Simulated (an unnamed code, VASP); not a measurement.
# HO (OH/Ni(100)): VASP beside the unnamed code, part 2 of 2

Wanted: the spread between two codes on one cell, functional and k mesh. The cell is taken from a series of runs on this material, whose earlier steps may have relaxed, scaled, displaced or heated it; both programs get it as it stands.

VASP 6.6.1 and the unnamed code.

So far: Set-up; the unnamed code: single point, PBEsol.

## Step 3: VASP: single point, PBEsol

Level of this step: PBEsol, spin-polarised from a ferromagnetic start; plane waves and PAW (O, H) (VASP).

The same cell, functional, mesh and smearing now go to VASP, with its own data sets.

Lines of VASP's logs that name or quote its potential files are left out.

The input, INCAR:

```
SYSTEM = HO
PREC = Accurate
ENCUT = 520
EDIFF = 1E-06
NELM = 200
ISMEAR = -1
SIGMA = 0.1
LREAL = .FALSE.
ALGO = Normal
GGA = PS
NBANDS = 11
ISPIN = 2
MAGMOM = 0.32 -0
LORBIT = 11
LWAVE = .FALSE.
LCHARG = .FALSE.
ISIF = 2
LDIPOL = .TRUE.
IDIPOL = 3
DIPOL = 0.5 0.5 0.633
LVHAR = .TRUE.
LASPH = .TRUE.
GGA_COMPAT = .FALSE.
NELMDL = -8
KPAR = 2
```

The input, POSCAR:

```
HO
1.0
    4.9780317396      0.0000000000      0.0000000000
    0.0000000000      4.9780317396      0.0000000000
    0.0000000000      0.0000000000     25.9899952269
O H
1 1
Direct
    0.0000000000      0.0000000000      0.6142224017
    0.0000000000      0.0000000000      0.6513213065
```

The input, KPOINTS:

```
Automatic mesh
0
Gamma
6 6 1
0 0 0
```

Potentials, in the order of the species: O and H (PBE family, release 64).

Launch:

```bash
mpirun -np 2 vasp_std
```

Numbers of over 12 decimals in the logs are rounded to 6 here.

The log of the run:

```text
[banner, memory and clock lines left out]
running    2 mpi-ranks, on    1 nodes
 distrk:  each k-point on    1 cores,    2 groups
 distr:  one band on    1 cores,    1 groups

 POSCAR found type information on POSCAR O H
 POSCAR found :  2 types and       2 ions
|                                                                             |
|               ----> ADVICE to this user running VASP <----                  |
|                                                                             |
|     You enforced a specific xc type in the INCAR file but a different       |
|     [... a line on the potential file left out ...]
|     I HOPE YOU KNOW WHAT YOU ARE DOING!                                     |
|                                                                             |

 LDA part: xc-table for (Slater+PW92), standard interpolation
 POSCAR, INCAR and KPOINTS ok, starting setup
 FFT: planning ... GRIDC
 FFT: planning ... GRID_SOFT
 FFT: planning ... GRID
 WAVECAR not read
 entering main loop
       N       E                     dE             d eps       ncg     rms          rms(c)
DAV:   1     0.452192342990E+02    0.45219E+02   -0.17442E+03   576   0.312E+02
DAV:   2    -0.360807869642E+01   -0.48827E+02   -0.46832E+02   715   0.838E+01
DAV:   3    -0.790252163834E+01   -0.42944E+01   -0.40007E+01   514   0.311E+01
DAV:   4    -0.796188965963E+01   -0.59368E-01   -0.56956E-01   552   0.394E+00
DAV:   5    -0.796242990601E+01   -0.54025E-03   -0.54004E-03   506   0.329E-01
DAV:   6    -0.796244061559E+01   -0.10710E-04   -0.10710E-04   586   0.478E-02
DAV:   7    -0.796244076330E+01   -0.14771E-06   -0.14779E-06   496   0.457E-03
DAV:   8    -0.796244076773E+01   -0.44354E-08   -0.31560E-08   381   0.653E-04    0.645E+00
DAV:   9    -0.638483732623E+01    0.15776E+01   -0.26482E+00   562   0.816E+00    0.237E+00
DAV:  10    -0.665728210909E+01   -0.27244E+00   -0.36545E-01   506   0.301E+00    0.142E+00
DAV:  11    -0.689255765516E+01   -0.23528E+00   -0.81224E-02   495   0.132E+00    0.789E-01
DAV:  12    -0.702713150252E+01   -0.13457E+00   -0.35092E-02   539   0.111E+00    0.335E-01
DAV:  13    -0.709451825288E+01   -0.67387E-01   -0.54703E-03   562   0.402E-01    0.263E-01
DAV:  14    -0.718515252232E+01   -0.90634E-01   -0.72819E-03   536   0.416E-01    0.216E-01
[...]
DAV:  26    -0.762801260226E+01   -0.98379E-04   -0.66956E-07   503   0.606E-03    0.711E-04
DAV:  27    -0.762809003862E+01   -0.77436E-04   -0.32520E-07   469   0.416E-03    0.461E-04
DAV:  28    -0.762812878417E+01   -0.38746E-04   -0.18353E-07   483   0.264E-03    0.265E-04
DAV:  29    -0.762814624047E+01   -0.17456E-04   -0.91898E-08   490   0.177E-03    0.182E-04
DAV:  30    -0.762815436411E+01   -0.81236E-05   -0.35457E-08   485   0.114E-03    0.972E-05
DAV:  31    -0.762815823126E+01   -0.38671E-05   -0.12232E-08   487   0.710E-04    0.521E-05
DAV:  32    -0.762816025680E+01   -0.20255E-05   -0.84563E-09   487   0.487E-04    0.368E-05
DAV:  33    -0.762816058811E+01   -0.33131E-06   -0.96335E-10   516   0.218E-04
   1 F= -.76281606E+01 E0= -.75597399E+01  d E =-.136841E+00  mag=     1.0000
```

Hardware: 2 MPI ranks of AMD EPYC 9R14 (Zen 4), shared host.

From OUTCAR (step 3):

```text
ion  position               nearest neighbor table
   1  0.000  0.000  0.614-   2 0.96
   2  0.000  0.000  0.651-   1 0.96

  LATTYP: Found a simple tetragonal cell.
 ALAT       =     4.9780317396
 C/A-ratio  =     5.2209380306

 Subroutine GETGRP returns: Found  8 space group operations
 (whereof  8 operations were pure point group operations)

The static configuration has the point symmetry C_4v.

 Found     10 irreducible k-points:

   k-points           NKPTS =     10   k-points in BZ     NKDIM =     10   number of bands    NBANDS=     11

   dimension x,y,z NGX =    40 NGY =   40 NGZ =  196
   dimension x,y,z NGXF=    80 NGYF=   80 NGZF=  392

   ENCUT  =  520.0 eV  38.22 Ry    6.18 a.u.   9.26  9.26 48.32*2*pi/ulx,y,z

   NELECT =       7.0000    total number of electrons

 k-points in reciprocal lattice and weights: Automatic mesh
   0.00000000  0.00000000  0.00000000       0.028
   0.16666667  0.00000000  0.00000000       0.111
   0.33333333  0.00000000  0.00000000       0.111
   0.50000000  0.00000000  0.00000000       0.056
   0.16666667  0.16666667  0.00000000       0.111
   0.33333333  0.16666667  0.00000000       0.222
   0.50000000  0.16666667  0.00000000       0.111
   0.33333333  0.33333333  0.00000000       0.111
   0.50000000  0.33333333  0.00000000       0.111
   0.50000000  0.50000000  0.00000000       0.028

 dipolmoment           0.000000      0.000000     -0.308849 electrons x Angstroem

 average (electrostatic) potential at core
       1 -81.3424       2 -44.8800

 E-fermi :  -6.8921

 spin component 1
 k-point     1 :       0.0000    0.0000    0.0000
  band No.  band energies     occupation
      1     -25.2139      1.00000
      2     -11.3972      1.00000
      3      -8.6645      1.00000
      4      -8.6645      1.00000
      5      -1.6462      0.00000
      6      -0.7273      0.00000
      7      -0.0575      0.00000
      8       0.7430      0.00000
      9       1.2340      0.00000
    ...

 k-point     2 :       0.1667    0.0000    0.0000
  band No.  band energies     occupation
      1     -25.2136      1.00000
      2     -11.3962      1.00000
      3      -8.6766      1.00000
      4      -8.6634      1.00000
      5      -1.4857      0.00000
      6      -0.5591      0.00000
      7       0.1119      0.00000
      8       0.9132      0.00000
      9       1.3930      0.00000
    ...

 k-point     3 :       0.3333    0.0000    0.0000
  band No.  band energies     occupation
      1     -25.2132      1.00000
      2     -11.3943      1.00000
      3      -8.7006      1.00000
      4      -8.6613      1.00000
      5      -1.0295      0.00000
      6      -0.0587      0.00000
      7       0.6066      0.00000
      8       1.1033      0.00000
      9       1.4276      0.00000
    ...

 k-point     4 :       0.5000    0.0000    0.0000
  band No.  band energies     occupation
      1     -25.2130      1.00000
      2     -11.3933      1.00000
      3      -8.7125      1.00000
      4      -8.6602      1.00000
      5      -0.5655      0.00000
      6       0.3023      0.00000
      7       0.7680      0.00000
      8       0.8445      0.00000
      9       1.4343      0.00000
    ...

 k-point     5 :       0.1667    0.1667    0.0000
  band No.  band energies     occupation
      1     -25.2134      1.00000
      2     -11.3952      1.00000
      3      -8.6760      1.00000
      4      -8.6747      1.00000
      5      -1.3264      0.00000
      6      -0.3910      0.00000
      7       0.2810      0.00000
      8       1.0828      0.00000
      9       1.5492      0.00000
    ...

 k-point     6 :       0.3333    0.1667    0.0000
  band No.  band energies     occupation
      1     -25.2130      1.00000
      2     -11.3934      1.00000
      3      -8.6991      1.00000
      4      -8.6729      1.00000
      5      -0.8745      0.00000
      6       0.1088      0.00000
      7       0.7738      0.00000
      8       1.2461      0.00000
      9       1.5975      0.00000
    ...

  Total       -0.0014707     -0.0014707      1.1160105      0.0000000     -0.0000000     -0.0000000
  in kB       -0.0036585     -0.0036585      2.7762423      0.0000000     -0.0000000     -0.0000000
  external PRESSURE =       0.9229751 kB  Pullay stress =       0.0000000 kB

  energy-cutoff  :      520.00
  volume of cell :      644.05
      direct lattice vectors                 reciprocal lattice vectors
     4.978031740  0.000000000  0.000000000     0.200882608  0.000000000  0.000000000
     0.000000000  4.978031740  0.000000000     0.000000000  0.200882608  0.000000000
     0.000000000  0.000000000 25.989995227     0.000000000  0.000000000  0.038476344

 POSITION                                       TOTAL-FORCE (eV/Angst)
 -----------------------------------------------------------------------------------
      0.00000      0.00000     15.96364         0.000000      0.000000     -1.185362
      0.00000      0.00000     16.92784         0.000000      0.000000      1.185362
 -----------------------------------------------------------------------------------
    total drift:                               -0.000000     -0.000000     -0.000832

  FREE ENERGIE OF THE ION-ELECTRON SYSTEM (eV)
  ---------------------------------------------------
  free  energy   TOTEN  =        -7.6281605881 eV

  energy  without entropy=       -7.4913192259  energy(sigma->0) =       -7.55973991

 vacuum level on the upper side and lower side of the slab        -0.995         1.261

 total charge
# of ion       s       p       d       tot
------------------------------------------
    1        1.602   3.252   0.000   4.854
    2        0.641   0.126   0.000   0.766
--------------------------------------------------
tot          2.243   3.378   0.000   5.621

 magnetization (x)
# of ion       s       p       d       tot
------------------------------------------
    1        0.008   0.764   0.000   0.772
    2       -0.014   0.012   0.000  -0.002
--------------------------------------------------
tot         -0.006   0.776   0.000   0.770

[... 6 further parts left out ...]
```

## Step 4: Side by side

Known differences besides the potentials themselves: VASP starts from the moments at which the unnamed code ended; the cutoff is 420 eV in the unnamed code and 520 eV in VASP; the unnamed code makes its cores anew for this functional, VASP keeps those of its PBE data sets; site moments are counted in spheres of each program's own size. Total energies have different zeros and are not compared.

Both answers:

```tsv
quantity	unnamed code	VASP	difference
total moment (μB)	1.00	1.00	0.00
moment on O1 (μB)	0.32	0.77	-0.46
work function, lower of the two faces (eV)	5.92	5.90	+0.02
work function, higher of the two faces (eV)	8.14	8.15	-0.01
```

Where the cell holds vacuum, a pressure given here is an average over it and none of the material. The total moments and the pattern agree; the site moments differ because the programs count them in spheres of different size.

## Step 5: What came out

| Item | Value |
| --- | --- |
| difference in work function, lower of the two faces (single point, PBEsol) | 0.019 eV |

**Reading.** The difference in work function, lower of the two faces is 0.019 eV (single point, PBEsol). Such differences can come from data sets, numerical settings and the points named under the comparisons, not from the functional's error against experiment.

[Lines on the potential files, build, host, timing and source positions are cut from VASP's logs without a mark.]

[Logs are printed without paths, hosts, clocks, repeated set-up lines and the standing remarks that a program may print on its own settings, such as how far it seeks lower states.]

[Hosts, paths, dates, database ids (printed as entryN), source tags and the programs' standing remarks are cut or masked in the printed files.]

[VASP runs that did not converge can be left out without a line of their own.]
